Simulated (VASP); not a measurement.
Method: PBE GGA, VASP's PBE PAW potentials (set 64) (plane waves; VASP).

The input files of a VASP run:

### INCAR
```
NELMIN = 4
DIPOL = 0.5 0.5 0.5
MAGMOM = 0.5 0.5 0.5 0.5 0.5 0.5 0.5 0.5 0.5 0.5 0.5 0.5 0.0 0.0 0.0 0.0
LASPH = .TRUE.   ! aspherical one-centre terms
ISPIN = 2
ALGO = Normal
LWAVE = .FALSE.
LREAL = .FALSE.   ! projection in real space or not
IDIPOL = 3
GGA = PE   ! PBE
ISMEAR = 1   ! Methfessel-Paxton
SYSTEM = Ni3Al(100) slab
NELM = 100
PREC = Normal
LORBIT = 11   ! lm-projected
LVHAR = .TRUE.
SIGMA = 0.1   ! width (eV)
EDIFF = 1E-6   ! SCF stop (eV)
ENCUT = 400
LDIPOL = .TRUE.
LCHARG = .FALSE.
LMAXMIX = 4   ! l cut-off of mixed one-centre charges
```

### KPOINTS
```
Automatic mesh
0
Gamma
8 8 1
0 0 0
```

### POSCAR
```
Ni3Al(100) slab
3.5669020
  0.9999999191   0.0000000000   0.0000000000
  0.0000000000   0.9999999191   0.0000000000
  0.0000000000   0.0000000000   8.2016800085
Ni Al
12 4
Cartesian
  0.0000000000   0.4999999595   2.3643262917
  0.4999999595   0.9999999191   2.3643262917
  0.4999999595   0.4999999595   2.8416820848
  0.9999999191   0.4999999595   3.3455331214
  0.4999999595   0.9999999191   3.3455331214
  0.4999999595   0.4999999595   3.8480609154
  0.9999999191   0.4999999595   4.3524437563
  0.4999999595   0.9999999191   4.3524437563
  0.4999999595   0.4999999595   4.8558687353
  0.0000000000   0.4999999595   5.3544007528
  0.4999999595   0.9999999191   5.3544007528
  0.4999999595   0.4999999595   5.8385402834
  0.9999999191   0.9999999191   2.8472872064
  0.9999999191   0.9999999191   3.8522547518
  0.9999999191   0.9999999191   4.8540817516
  0.0000000000   0.9999999191   5.8422564950
```

POTCAR, in this order: Ni Al (PBE.64 set). Program: vasp_std. Read from the step before: WAVECAR.

What will the output report for the number of irreducible k-points (NKPTS), largest plane-wave count, number of space-group operations, FFT grid (NGX, NGY, NGZ)?

```json
{
 "number of irreducible k-points (NKPTS)": "15",
 "largest_plane_wave_count": "6824",
 "number_of_space_group_operations": "8",
 "FFT grid (NGX, NGY, NGZ)": "18 × 18 × 144"
}
```

The cell is a thin slab with vacuum, built from Ni3Al (L1_2): (100) face.
